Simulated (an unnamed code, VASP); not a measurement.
# Cross-check of PdS2 between VASP and the unnamed code, part 2 of 2

One calculation is typed for both programs; each brings its own data sets. How far apart do they land? The cell is taken from a series of runs on this material, whose earlier steps may have relaxed, scaled, displaced or heated it; both programs get it as it stands.

VASP 6.6.1 and the unnamed code.

So far: Starting point; VASP: zone-centre phonons, PBE, pair 1.

**3. The unnamed code: zone-centre phonons, PBE, pair 1**

Level of this step: the unnamed code beside VASP: Kohn-Sham DFT, plane waves, PBE (unnamed code).

The unnamed code runs on its PAW soft_1 files.

The same cell, functional, mesh and smearing now go to the unnamed code, which takes its cutoff from its data sets.

input.yaml

```yaml
crystal:
  lattice:
    - [3.9077347186, 0.0, 0.0]
    - [-1.9538673593, 3.5534074145, 0.0]
    - [0.0, 0.0, 30.0]
  atoms:
    - { symbol: Pd, position: [0.3487134236, 0.6974268473, 0.3333333333] }
    - { symbol: S, position: [0.6589766215, 0.3179532431, 0.3675886473] }
    - { symbol: S, position: [0.6589766215, 0.3179532431, 0.2990780194] }
  periodic: [true, true, false]
kpoints:
  mp_grid: { grid: [12, 12, 1] }
hamiltonian:
  xc: pbe
  pseudopotentials: { kind: paw, paw: { folder: soft_1 } }
scf:
  occupations: { method: methfessel_paxton, width: 0.2 }
output:
  eigenvalues: true
phonons:
  method: dfpt
```

The run is started by

```
> dft run input.yaml --threads 4 --pin off --max-ram 16384MiB --backend cpu --events-out ev --progress --plain --runs-dir out
```

Numbers of over 12 decimals in the logs are rounded to 6 here.

The log of the run:

```text
zone centre: on kpoints.mp_grid the ground state, and the responses unless they are solved on pairs of k-points, stand on 43 of the mesh's 144 k-points, reduced under 2 symmetry operations, with k and −k counted as one. Each operation leaves every solved displacement unchanged or reverses it
Engine: dft, aarch64-unknown-linux-gnu
Pseudopotentials: kind: paw
Pseudopotential: Pd, paw, valence charge 18, recommended cutoff 420 eV (normal), soft_1/Pd.paw
Pseudopotential: S, paw, valence charge 6, recommended cutoff 420 eV (normal), soft_1/S.paw
Functional definition: PBE
  parameter kappa = 0.804
  parameter beta = 0.066725
  exchange = pbe_x(kappa = kappa, mu = beta*pi^2/3)
  correlation = pbe_c(beta = beta)
Crystal: 3 atoms, lattice volume = 416.573 Å³
Basis set: ecut = 420 eV, 8165 PW (Γ), exchange–correlation on 60×60×432 points (8 copies of the dense FFT grid, shifted against one another)
Bands: 19, of which v1, the nominal top of the filled ones, is band 15 counted from 1 (14 counted from 0)
Symmetry: 4 space group operations
k-points: 43 of 144 (irreducible under 2 space group operations, time reversal used)
Non-local potential: Pd, projectors of the file, l = 0: 2, l = 1: 2, l = 2: 2, l = 3: 1
Non-local potential: S, projectors of the file, l = 0: 2, l = 1: 2, l = 2: 1
PAW form: soft (Blöchl's): semilocal exchange-correlation on the pseudo side does not see the compensation charge
PAW one-centre angular grid: Pd, 590 points (default); XC on 64 Gauss nodes
PAW one-centre angular grid: S, 110 points (default); XC on 64 Gauss nodes
Initial density: superposition of atomic densities (neutral atoms: chi_scale 0, normalization atom)
Initial wavefunctions: pseudopotential atomic-orbital guess
Functional: x = pbe(κ = 0.804, μ = 0.219515), c = pbe(β = 0.066725)
SCF iter   1: F=—  HF=-8779.422241 eV  |F-HF|=—  |Δ(HF+E_count)|=         —  Δρ=5.39e-2  dr2=1.90e1  ethr=3.10e-3  ⟨swp⟩=12.5  Hψ=7213  notcnv=0
preconditioner: auto → LDOS  [metal: Δε(μ)=0.057 eV  Ē_g=8.050 eV  σ=0.200 eV  W_gap=0.24  n_scr=16 (ndim 8)  ℏωp=8.5 eV  f_vac=0.804  D(μ)=1.66/eV (n_scr^D=8)  β→1.0]
SCF iter   2: F=—  HF=-8777.492774 eV  |F-HF|=—  |Δ(HF+E_count)|=    1.93e0  S|Δr|=    0.00e0  Δρ=3.02e-2  dr2=2.75e0  ethr=3.10e-3  ⟨swp⟩=4.5  Hψ=2614  notcnv=0
SCF iter   3: F=—  HF=-8776.842597 eV  |F-HF|=—  |Δ(HF+E_count)|=   6.50e-1  S|Δr|=    0.00e0  Δρ=4.90e-3  dr2=1.39e-1  ethr=3.10e-3  ⟨swp⟩=3.6  Hψ=2509  notcnv=0
SCF iter   4: F=—  HF=-8776.796605 eV  |F-HF|=—  |Δ(HF+E_count)|=   4.60e-2  S|Δr|=    0.00e0  Δρ=1.26e-3  dr2=9.28e-3  ethr=4.65e-4  ⟨swp⟩=3.3  Hψ=2296  notcnv=0
SCF iter   5: F=—  HF=-8776.795821 eV  |F-HF|=—  |Δ(HF+E_count)|=   7.84e-4  S|Δr|=    0.00e0  Δρ=3.16e-4  dr2=4.27e-4  ethr=3.09e-5  ⟨swp⟩=3.2  Hψ=1699  notcnv=0
SCF iter   6: F=—  HF=-8776.796253 eV  |F-HF|=—  |Δ(HF+E_count)|=   4.31e-4  S|Δr|=    0.00e0  Δρ=1.14e-4  dr2=4.76e-5  ethr=1.42e-6  ⟨swp⟩=3.3  Hψ=1808  notcnv=0
SCF iter   7: F=—  HF=-8776.796354 eV  |F-HF|=—  |Δ(HF+E_count)|=   1.01e-4  S|Δr|=    0.00e0  Δρ=2.87e-5  dr2=2.43e-6  ethr=1.59e-7  ⟨swp⟩=2.8  Hψ=1552  notcnv=0
SCF iter   8: F=—  HF=-8776.796443 eV  |F-HF|=—  |Δ(HF+E_count)|=   8.95e-5  S|Δr|=    0.00e0  Δρ=7.65e-6  dr2=1.88e-7  ethr=8.09e-9  ⟨swp⟩=3.5  Hψ=1851  notcnv=0
SCF iter   9: F=—  HF=-8776.796445 eV  |F-HF|=—  |Δ(HF+E_count)|=   1.43e-6  S|Δr|=    0.00e0  Δρ=1.89e-6  dr2=2.06e-8  ethr=6.25e-10  ⟨swp⟩=3.2  Hψ=1783  notcnv=0
SCF iter  10: F=—  HF=-8776.796445 eV  |F-HF|=—  |Δ(HF+E_count)|=   5.06e-8  S|Δr|=    0.00e0  Δρ=3.30e-7  dr2=3.25e-10  ethr=6.85e-11  ⟨swp⟩=2.8  Hψ=1648  notcnv=0
SCF iter  11: F=—  HF=-8776.796445 eV  |F-HF|=—  |Δ(HF+E_count)|=   2.93e-9  S|Δr|=    0.00e0  Δρ=8.74e-8  dr2=2.27e-11  ethr=1.08e-12  ⟨swp⟩=3.5  Hψ=1949  notcnv=0
SCF iter  12: F=-8776.796445 eV  HF=-8776.796445 eV  |F-HF|=5.04e-10  |Δ(HF+E_count)|=   2.83e-9  S|Δr|=    0.00e0  Δρ=2.18e-8  dr2=1.52e-12  ethr=1.00e-12  ⟨swp⟩=17.9  Hψ=6901  notcnv=0
SCF 1 converged in 12 iterations: F = -8776.796445 eV  dr2 = 1.52e-12
  greatest PAW one-centre occupation: 1.000 electrons in one spin orbital (limit 2), on the Pd atom at site 0 (counted from 0), in its partial waves of l = 0
DFPT response loops at Γ: preconditioner auto → none (partly filled bands, converged f_vac=0.811); β = 0.50; Broyden in place of MSR1
SCF converged after 12 iterations
Stability not checked: this state was not tested for a lower state beside it, because cold or Methfessel-Paxton smearing, or corrected tetrahedra, fill the levels in a way that the test cannot read (fill_not_monotonic; see scf.lower_state_search)
Free energy (F): -8776.796445 eV
Harris-Foulkes:  -8776.796445 eV  (|F-HF|=5.04e-10)
Internal energy: -8776.800933 eV  (E = F + TS)
E sigma→0 (E₀):  -8776.797567 eV
Entropy (-TS):   0.004489 eV (1.496 meV/atom)
Fermi energy:    -4.274991 eV
--- Per-component energies (eV) ---
  E_band       = -717.938241
  E_kinetic    = 656.223141
  E_local      = -41616.278040  (includes V_loc(G=0)·N_el)
  E_nonlocal   = 441.746800
  E_hartree    = 20291.899179
  E_xc         = -313.099839
  E_vxc        = -336.232030  (∫ρ·V_xc dr)
  E_paw        = -5028.789881  (= ΣΔE_a)
  E_vpaw       = -447.196676  (= ΣTr[D̂ρ^β])
  E_aug_tail   = 0.000232  (compensation charges beyond the density's cutoff)
  E_ewald      = 16791.497473
  E_smearing   = 0.004489  (= −TS)
  E_closure    = 0.000000  (closes the sum)
  Σ components = -8776.796445   (vs F -8776.796445, Δ=0.00e0)
--- Band table (eV; the first three rows and the last of 43) ---
  k-point 0: bands = [... 11 lower, -6.1842, -4.7186, -4.5548, -4.2066, -3.8589, -2.8383, -2.8254, -0.3386]
  k-point 1: bands = [... 11 lower, -6.2216, -4.9888, -4.4873, -4.3645, -4.0328, -2.7661, -2.5290, -0.2682]
  k-point 2: bands = [... 11 lower, -6.3435, -5.5215, -4.7726, -4.4491, -4.3130, -2.6013, -1.8754, -0.0618]
  k-point 42: bands = [... 11 lower, -6.7980, -6.5766, -6.1268, -6.0599, -3.4964, -1.8882, 0.8320, 1.2527]
--- Phonons (Γ-DFPT): 6 representative perturbations + reference, on 43 of 144 k-points (Σ response iterations 27) ---
  k mesh reduced under 2 symmetry operations, with k and −k counted as one. Each operation leaves every solved displacement unchanged or reverses it
  ASR residual: 2.041e-5 → 0.000e0 eV/Å²; symmetrization residual: 4.253e-6 eV/Å²
  ASR residual per site (eV/Å²): 5.32e-6 2.04e-5 2.04e-5
  Γ frequencies (cm⁻¹): -143.15 0.00 0.00 0.00 100.75 122.24 186.26 188.46 515.66
  non-analytic LO–TO correction: not included (Born effective charges unavailable; polar crystals: no LO–TO splitting at Γ)
```

The job ended after 88 s (4 threads of Arm Neoverse V1, shared host; peak memory 1.5 GiB).

**4. Side by side**

Known differences besides the potentials themselves: the unnamed code cuts the interaction across the vacuum, VASP repeats the sheet without a dipole correction; the data sets hold 30 valence electrons in the unnamed code (on its PAW soft_1 files) and 22 in VASP; the cutoff is 420 eV in the unnamed code and 500 eV in VASP. Total energies have different zeros and are not compared.

Compared:

```csv
quantity,unnamed code,VASP,difference
"optical mode 1 (imaginary, printed as negative) (cm⁻¹)",-143.2,-142.8,-0.3
optical mode 2 (cm⁻¹),100.8,103.3,-2.45 %
optical mode 3 (cm⁻¹),122.2,126.9,-3.66 %
optical mode 4 (cm⁻¹),186.3,188.0,-0.92 %
optical mode 5 (cm⁻¹),188.5,188.2,+0.12 %
optical mode 6 (cm⁻¹),515.7,506.3,+1.85 %
```

Modes are paired by rising frequency, not by their patterns, so a pair may set unlike modes beside each other; they are those without the splitting of longitudinal modes. Where the cell holds vacuum, a pressure given here is an average over it and none of the material.

**5. The unnamed code: zone-centre phonons, PBE, pair 2**

Second derivatives magnify differences that forces hide, and they need a tight electronic threshold.

The cell is taken from a series of runs on this material, whose earlier steps may have relaxed, scaled, displaced or heated it; both programs get it as it stands.

input.yaml, the sections that differ from step 3:

```yaml
crystal:
  lattice:
    - [4.0249667602, 0.0, 0.0]
    - [-2.0124833801, 3.4857234637, 0.0]
    - [0.0, 0.0, 30.0]
  atoms:
    - { symbol: Pd, position: [0.3333333333, 0.6666666667, 0.3333333333] }
    - { symbol: S, position: [0.6666666667, 0.3333333333, 0.3675028384] }
    - { symbol: S, position: [0.6666666667, 0.3333333333, 0.2991638283] }
  periodic: [true, true, false]
# kpoints, hamiltonian, scf, output, phonons: as in step 3
```

The log of the run:

```text
[...]
Crystal: 3 atoms, lattice volume = 420.898 Å³
Basis set: ecut = 420 eV, 8237 PW (Γ), exchange–correlation on 54×54×432 points (8 copies of the dense FFT grid, shifted against one another)
Bands: 19, of which v1, the nominal top of the filled ones, is band 15 counted from 1 (14 counted from 0)
Symmetry: 12 space group operations
k-points: 43 of 144 (irreducible under 2 space group operations, time reversal used)
[...]
k-point 2: bands = [... 11 lower, -6.2861, -5.2197, -4.8414, -4.7233, -4.0643, -2.5884, -1.9151, -0.0481]
  k-point 42: bands = [... 11 lower, -6.9299, -6.7757, -5.9914, -5.9282, -3.6753, -1.8436, 0.7557, 1.2790]
[...]
ASR residual: 3.302e-5 → 0.000e0 eV/Å²; symmetrization residual: 1.594e-5 eV/Å²
  ASR residual per site (eV/Å²): 1.62e-5 3.30e-5 3.30e-5
  Γ frequencies (cm⁻¹): -156.03 -156.03 0.00 0.00 0.00 97.72 128.95 128.95 521.09
[...]
[key lines of the parts left out:]
SCF converged after 11 iterations
Free energy (F): -8776.770973 eV
Fermi energy:    -4.279421 eV
```

Run time: 66 s. Hardware: 4 threads of Arm Neoverse V1, shared host; peak memory 1.5 GiB.

**6. VASP: zone-centre phonons, PBE, pair 2**

The same cell, functional, mesh and smearing now go to VASP, with its own data sets.

INCAR

```
SYSTEM = PdS2
PREC = Accurate
ENCUT = 500
EDIFF = 1E-08
NELM = 120
ISMEAR = 1
SIGMA = 0.2
LREAL = .FALSE.
ALGO = Normal
GGA = PE
NBANDS = 17
LASPH = .TRUE.
LORBIT = 11
LWAVE = .FALSE.
LCHARG = .FALSE.
ISIF = 2
IBRION = 8
GGA_COMPAT = .FALSE.
NELMDL = -8
KPAR = 2
```

POSCAR

```
PdS2
1.0
    4.0249667602      0.0000000000      0.0000000000
   -2.0124833801      3.4857234637      0.0000000000
    0.0000000000      0.0000000000     30.0000000000
Pd S
1 2
Direct
    0.3333333333      0.6666666667      0.3333333333
    0.6666666666      0.3333333334      0.3675028383
    0.6666666666      0.3333333334      0.2991638282
```

KPOINTS

```
Automatic mesh
0
Gamma
12 12 1
0 0 0
```

Potentials, in the order of the species: Pd and S (PBE family, release 64).

The run is started by

```
> mpirun -np 2 vasp_std
```

The log of the run:

```text
[... set-up lines as in an earlier step ...]
 entering main loop
       N       E                     dE             d eps       ncg     rms          rms(c)
DAV:   1     0.175220274191E+03    0.17522E+03   -0.64214E+03   646   0.854E+02
DAV:   2     0.777987644606E+01   -0.16744E+03   -0.15983E+03  1110   0.158E+02
DAV:   3    -0.130192802165E+02   -0.20799E+02   -0.20662E+02   829   0.717E+01
DAV:   4    -0.134180067944E+02   -0.39873E+00   -0.39758E+00   863   0.123E+01
[...]
DAV:  29    -0.132252589123E+02   -0.17918E-07    0.13853E-10   797   0.819E-05    0.947E-05
DAV:  30    -0.132252589456E+02   -0.33364E-07    0.94805E-11   792   0.892E-05    0.316E-05
DAV:  31    -0.132252589511E+02   -0.54767E-08    0.34023E-10   534   0.301E-05
   1 F= -.13225259E+02 E0= -.13226193E+02  d E =0.280306E-02
 Linear response reoptimize wavefunctions to high precision
DAV:   1    -0.132252589544E+02   -0.33197E-08    0.35538E-10   722   0.156E-05
DAV:   2    -0.132252589545E+02   -0.62755E-10    0.37899E-10   663   0.490E-06
 Linear response DOF=           4
 Linear response progress:
[...]
RMM:  11    -0.102027923124E+00   -0.26191E-07   -0.21084E-08  4674   0.497E-05    0.104E-05
RMM:  12    -0.102027945252E+00   -0.22128E-07   -0.10700E-08  4445   0.339E-05    0.429E-06
RMM:  13    -0.102027950930E+00   -0.56776E-08    0.44460E-09  4687   0.245E-05    0.137E-06
 first order change of Fermi-energy  -0.13871E-04
 force on displaced ion       2 direction 1 :  -0.162  -0.002  -0.002
 Linear response progress:
  Degree of freedom:   4/  4
       N       E                     dE             d eps       ncg     rms          rms(c)
RMM:   1    -0.133106154463E+00   -0.13311E+00    0.23543E-03  1489   0.189E+00
RMM:   2    -0.130843421060E+00    0.22627E-02   -0.31000E-03  1091   0.334E-01    0.492E-01
RMM:   3    -0.130926499002E+00   -0.83078E-04   -0.58871E-04  1141   0.134E-01    0.287E-01
RMM:   4    -0.131181977350E+00   -0.25548E-03   -0.62260E-04  1163   0.125E-01    0.859E-02
[...]
RMM:  15    -0.131038750490E+00   -0.69742E-07   -0.77767E-10  1269   0.170E-04    0.132E-05
RMM:  16    -0.131038814716E+00   -0.64226E-07   -0.19308E-10  1266   0.887E-05    0.525E-06
RMM:  17    -0.131038821036E+00   -0.63201E-08    0.14015E-08  1263   0.491E-05    0.403E-06
 first order change of Fermi-energy  -0.11654E+01
 force on displaced ion       2 direction 3 :   0.000  -0.000 -15.757
 Linear response finished
```

OUTCAR, selected parts (step 6):

```text
  Total       -1.8122696     -1.8122696     -0.3150604      0.0000000      0.0000000      0.0000000
  in kB       -6.8985356     -6.8985356     -1.1993004      0.0000000      0.0000000      0.0000000
  external PRESSURE =      -4.9987905 kB  Pullay stress =       0.0000000 kB

 POSITION                                       TOTAL-FORCE (eV/Angst)
 -----------------------------------------------------------------------------------
     -0.00000      2.32382     10.00000        -0.000000      0.000000      0.000000
      2.01248      1.16191     11.02509         0.000000     -0.000000     -0.142888
      2.01248      1.16191      8.97491        -0.000000      0.000000      0.142888
 -----------------------------------------------------------------------------------
    total drift:                                0.000001     -0.000000     -0.000031

[... 2 further parts left out ...]
```

**7. Comparison**

What differs besides the data sets and the points named for the pairs above, as far as they apply: the data sets hold 30 valence electrons in the unnamed code (on its PAW soft_1 files) and 22 in VASP. Total energies have different zeros and are not compared.

Compared:

```csv
quantity,unnamed code,VASP,difference
"optical mode 1 to 2 (imaginary, printed as negative) (cm⁻¹)",-156.0,-156.0,0.0
optical mode 3 (cm⁻¹),97.7,96.1,+1.67 %
optical mode 4 to 5 (cm⁻¹),128.9,134.0,-3.77 %
optical mode 6 (cm⁻¹),521.1,511.4,+1.90 %
```

Modes are paired by rising frequency, not by their patterns, so a pair may set unlike modes beside each other; they are those without the splitting of longitudinal modes. Where the cell holds vacuum, a pressure given here is an average over it and none of the material.

**8. Results**

```yaml
r_m_s_difference_of_the_optical_zone_centre_modes_each_program_s_sorted_by_frequency_zone_centre_phonons_pbe_pair_1: 4.5 cm⁻¹
difference_in_optical_mode_3_zone_centre_phonons_pbe_pair_1: -3.7 %
r_m_s_difference_of_the_optical_zone_centre_modes_each_program_s_sorted_by_frequency_zone_centre_phonons_pbe_pair_2: 5.0 cm⁻¹
difference_in_optical_mode_4_to_5_zone_centre_phonons_pbe_pair_2: -3.8 %
```

In words: The r.m.s. difference of the optical zone-centre modes, each program's sorted by frequency is 4.5 cm⁻¹ (zone-centre phonons, PBE, pair 1). The data sets hold unlike numbers of valence electrons (30 in the unnamed code and 22 in VASP), so part of the differences may come from the potentials. Among the rows given in per cent, the largest difference of the zone-centre phonons, PBE, pair 1 pair is in optical mode 3, -3.7 %. Among the rows given in per cent, the largest difference of the zone-centre phonons, PBE, pair 2 pair is in optical mode 4 to 5, -3.8 %. How closely two codes agree says nothing of how well the functional describes the real material.

[Lines on the potential files, build, host, timing and source positions are cut from VASP's logs without a mark.]

[Logs are printed without paths, hosts, clocks, repeated set-up lines and the standing remarks that a program may print on its own settings, such as how far it seeks lower states.]

[Hosts, paths, dates, database ids (printed as entryN), source tags and the programs' standing remarks are cut or masked in the printed files.]

[VASP runs that did not converge can be left out without a line of their own.]
